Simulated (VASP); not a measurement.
```yaml
crystal:
  lattice:
    - [0.00000, 1.74144, 1.71021]
    - [1.74134, 0.00000, 1.71021]
    - [1.74134, 1.74144, 0.00000]
  atoms:
    - { symbol: Ni, position: [0.00000, 0.00000, 0.00000], spin: 0.8 }
```

The base run (VASP): PBE GGA, plane waves, VASP's PBE PAW potentials (set 64). Settings: 400 eV cut-off, 16×16×16 Γ-centred mesh, first-order Methfessel-Paxton smearing of 0.10 eV, potentials Ni.

The k-point mesh is varied through KSPACING, with KGAMMA = .FALSE. in one row. KSPACING = 0.2 gives the base run's 16×16×16 mesh again, so its equal energy and pressure are no sign of convergence. ΔE counts from the most expensive setting. The base run took about 40 core-seconds. Costs are core time on shared hosts, one run each; read them as rough ratios.

Pressures at a finite cut-off, here 400 eV, hold a Pulay part, which wasn't tested here.

| setting | cost over the base run | electronic steps | ΔE (meV/atom) | pressure (GPa) |
|---|---|---|---|---|
| KGAMMA = .TRUE., KSPACING = 0.8, KPOINTS file removed | about 1/10 | 14 | -81.1 | 6.57 |
| KGAMMA = .FALSE., KSPACING = 0.5, KPOINTS file removed | about 1/6 | 14 | 6.2 | 8.94 |
| KGAMMA = .TRUE., KSPACING = 0.35, KPOINTS file removed | about 1/4 | 12 | -8.1 | 9.12 |
| base run | reference | 12 | -0.9 | 9.71 |
| KGAMMA = .TRUE., KSPACING = 0.2, KPOINTS file removed | within a factor of 2 | 12 | -0.9 | 9.71 |
| KGAMMA = .TRUE., KSPACING = 0.16, KPOINTS file removed | within a factor of 2 | 13 | 0.0 | 10.01 |

Left out are runs that failed, have no time on record or changed the cell.

The compound is Ni in the fcc structure. The cell was not relaxed at this level, it is distorted from the ideal structure.
